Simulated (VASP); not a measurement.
Collinear spin orders of NiO (space group Fm-3m), each at the geometry relaxed in the ferromagnetic state (one order's cell is shown).

Given:

```yaml
crystal:
  lattice:
    - [0.00000, 2.09438, 2.09438]
    - [2.09438, 0.00000, 2.09438]
    - [2.09438, 2.09438, 0.00000]
  atoms:
    - { symbol: Ni, position: [0.00000, 0.00000, 0.00000] }
    - { symbol: O, position: [0.50000, 0.50000, 0.50000] }
```

Level of theory: r2SCAN meta-GGA, VASP's PBE PAW potentials (set 64) (plane waves; VASP). Run with 520 eV cut-off, 12×12×12 Γ-centred mesh, Gaussian smearing of 0.050 eV, potentials Ni O.

The cells have different k-meshes, which leaves a few meV/atom of noise. The run has a spin-polarised start.

Problem. Which of these orders lies lowest, and by how much: ferromagnetic; moments alternating along a1 (doubled cell)?

Solution. The order «moments alternating along a1 (doubled cell)» lies lowest, by 83.5 meV/atom.
| order | energy over the lowest (meV/atom) | largest site moment (μB) |
|---|---|---|
| ferromagnetic | 83.5 | 1.69 |
| moments alternating along a1 (doubled cell) | 0.0 | 1.56 |

The structure comes from a computed database's NiO entry (Fm-3m); how it stands against other phases isn't given here. It was relaxed first.
